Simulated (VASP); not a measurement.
Wanted: the native input for a VASP 6.6.1 run.

* Task: band structure
* Functional: AM05
* Potentials or basis: VASP PAW PBE potentials, release 64 (Zn, P)
* Cutoff: 520 eV
* k mesh: 8 × 8 × 8
* Occupations: fermi-dirac, width 0.05 eV
* Spin: no spin polarisation
* Further INCAR settings: ALGO = Normal; EDIFF = 1e-06; NBANDS = 16

The structure of ZnP lies in POSCAR:

```
ZnP
1.0
    3.4193851600      0.0000000000      0.0000000000
    0.0000000000      3.4193851600      0.0000000000
    0.0000000000      0.0000000000      3.4193851600
Zn P
1 1
Direct
    0.0000000000      0.0000000000      0.0000000000
    0.5000000000      0.5000000000      0.5000000000
```

The cell was built by a generator and needn't be a form met in nature.

The input as run:

INCAR

```
SYSTEM = ZnP
ALGO = Normal
EDIFF = 1E-6
ENCUT = 520
GGA = AM
ISIF = 2
ISMEAR = -1
LASPH = .TRUE.
LCHARG = .FALSE.
LREAL = .FALSE.
LWAVE = .FALSE.
NBANDS = 16
NELM = 80
PREC = Accurate
SIGMA = 0.05
```

KPOINTS

```
k-points
0
G
  8 8 8
  0 0 0
```

KPOINTS_OPT

```
path GXMGRX,MR
15
line-mode
reciprocal
 0.0000000000  0.0000000000  0.0000000000  G
 0.0000000000  0.5000000000  0.0000000000  X

 0.0000000000  0.5000000000  0.0000000000  X
 0.5000000000  0.5000000000  0.0000000000  M

 0.5000000000  0.5000000000  0.0000000000  M
 0.0000000000  0.0000000000  0.0000000000  G

 0.0000000000  0.0000000000  0.0000000000  G
 0.5000000000  0.5000000000  0.5000000000  R

 0.5000000000  0.5000000000  0.5000000000  R
 0.0000000000  0.5000000000  0.0000000000  X

 0.5000000000  0.5000000000  0.0000000000  M
 0.5000000000  0.5000000000  0.5000000000  R
```

Potentials or basis: VASP PAW PBE potentials, release 64 (Zn, P).

Command:

```bash
$ cat potpaw_PBE.64/Zn/POTCAR potpaw_PBE.64/P/POTCAR > POTCAR
$ mpirun -np 1 vasp_std > vasp.out
```

Results of the run:

```json
{"Pressure": "-14.9 GPa", "Band gap along the path": "none (metal or under the smearing width)"}
```

Caveat: the PAW data sets were made with another functional, which shifts forces and pressure a little.

Wall time 26 s on 1 thread of Intel(R) Xeon(R) Platinum 8488C (Sapphire Rapids), on a shared host, peak memory 0.17 GiB.
